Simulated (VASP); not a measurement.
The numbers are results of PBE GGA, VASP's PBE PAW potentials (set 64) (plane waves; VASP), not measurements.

The input files of a VASP run:

File POSCAR:
```
Ta
1
   -1.6597305179     1.6597305179     1.6680291705
    1.6597305179    -1.6597305179     1.6680291705
    1.6597305179     1.6597305179    -1.6680291705
Ta
1
Direct
  0.0000000000   0.0000000000   0.0000000000
```

**INCAR**
```
# general
SYSTEM  = Ta
PREC    = Accurate
ENCUT   = 480
LREAL   = F
LASPH   = T

# electronic loop
EDIFF   = 1E-7
NELM    = 100
ALGO    = Normal
LMAXMIX = 6

# smearing
ISMEAR  = 1
SIGMA   = 0.1

# functional
GGA     = PE

# ions
ISIF    = 2

# output
LWAVE   = F
LCHARG  = F
```

File KPOINTS:
```
Automatic mesh
0
Gamma
14 14 14
0 0 0
```

POTCAR, in this order: Ta_pv (PBE.64 set). Program: vasp_std.

Unless said otherwise, spin-orbit coupling is left out, though it shifts the bands of the heavy elements here.

Q: What does the run give for the energy per atom (σ→0), pressure, band gap (on the k-mesh)?

A: 
energy per atom (σ→0): -11.819 eV/atom
band gap (on the k-mesh): none (metal, semimetal or under 0.01 eV)
pressure: -1.03 GPa

### OSZICAR
```
...
DAV:   6    -0.119261529685E+02    0.36475E+00   -0.41991E-01  4549   0.786E+00    0.633E+00
DAV:   7    -0.118201777242E+02    0.10598E+00   -0.32168E-01  4615   0.650E+00    0.408E-01
DAV:   8    -0.118188744543E+02    0.13033E-02   -0.19026E-03  4893   0.490E-01    0.929E-02
DAV:   9    -0.118188895602E+02   -0.15106E-04   -0.14058E-04  4754   0.156E-01    0.342E-02
DAV:  10    -0.118188837580E+02    0.58022E-05   -0.34789E-06  4628   0.295E-02    0.109E-02
DAV:  11    -0.118188845377E+02   -0.77962E-06   -0.91829E-08  3474   0.317E-03    0.265E-04
DAV:  12    -0.118188844715E+02    0.66168E-07   -0.51344E-09  2300   0.868E-04
   1 F= -.11818884E+02 E0= -.11818930E+02  d E =0.135622E-03
```

The compound is Ta in the bcc structure. This cell was strained or had an atom moved on purpose.
